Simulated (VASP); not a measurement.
Input of a VASP 6.6.1 run:

File INCAR:

```
ALGO = Normal ; EDIFF = 1E-7
EDIFFG = -0.002 ; ENCUT = 520
GGA = PE ; IBRION = 2
ISIF = 3 ; ISMEAR = 0
IVDW = 12 ; LASPH = True
LCHARG = False ; LREAL = False
LWAVE = False ; NELM = 60
NSW = 80 ; PREC = Accurate
SIGMA = 1.0
```

The input KPOINTS:

```
k-points
0
Gamma
  12 12 12
```

Contents of POSCAR:

```
MoN2                                    
1.0
    1.4859246154      0.8578989729      4.4999527776
   -1.4859246154      0.8578989729      4.4999527776
   -0.0000000000     -1.7157979546      4.4999527774
  Mo              N             
     1     2
Direct
     0.9980272746545457    0.9980272746545457    0.9980272746536191
     0.2487291353417249    0.2487291353417249    0.2487291353419770
     0.4132435900037334    0.4132435900037334    0.4132435900044073
```

Potentials or basis: VASP PAW PBE potentials, release 64 (Mo_sv, N).

Run with:

```bash
$ cat potpaw_PBE.64/Mo_sv/POTCAR potpaw_PBE.64/N/POTCAR > POTCAR
$ mpirun -np 1 vasp_std > vasp.out
```

Question: What does it give for the relaxed cell?

Answer: a = 4.820 Å, b = 4.820 Å, c = 4.820 Å, α = 35.92°, β = 35.92°, γ = 35.92°.

Question: What does it give for the space group after relaxing (to 0.05 Å)?

Answer: R3m (No. 160).

Question: Predict the band gap on the k mesh.

Answer: None (metal or under the smearing width).

Final structure:
```
CELL_PARAMETERS angstrom
1.48637 0.85816 4.50416
-1.48637 0.85816 4.50416
0.00000 -1.71632 4.50416
ATOMIC_POSITIONS crystal
Mo 0.99803 0.99803 0.99803
N 0.24883 0.24883 0.24883
N 0.41315 0.41315 0.41315
```

Cost: the PBE+D3(BJ) cell relaxation behind this (3 atoms in its input) took 12 min of wall time on one MPI rank of AMD EPYC 9R45 (Zen 5). The host was shared with other jobs, which can slow a run.
